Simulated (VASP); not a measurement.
Energy against volume of EuS (rock salt). Method: optB88-vdW, VASP's PBE PAW potentials (set 64) (plane waves; VASP). Settings: 520 eV cut-off, 8×8×8 Γ-centred mesh, Gaussian smearing of 0.050 eV, potentials Eu_2 S.

The 4f electrons are frozen in the core of the lanthanide potential, so 4f levels, which can set the real gap, and their magnetism are missing.

```
V (Å³/atom)  E (eV/atom)
-----------  -----------
23.524          -3.41695
24.275          -3.43207
25.026          -3.43685
25.776          -3.43282
```

Task: Fit these four points and predict the energy of the run at 26.527 Å³/atom.

Result: A cubic in V^(−2/3), the third-order Birch-Murnaghan form, passes through the four points with V0 = 25.04 Å³/atom and B0 = 62 GPa, and gives -3.4213 eV/atom there. The run gave -3.4213 eV/atom, -0.1 meV/atom from the fit; all five points give B0 = 62 GPa.

The compound is EuS in the rock salt structure. It was relaxed first, which changed the volume by -6 %.
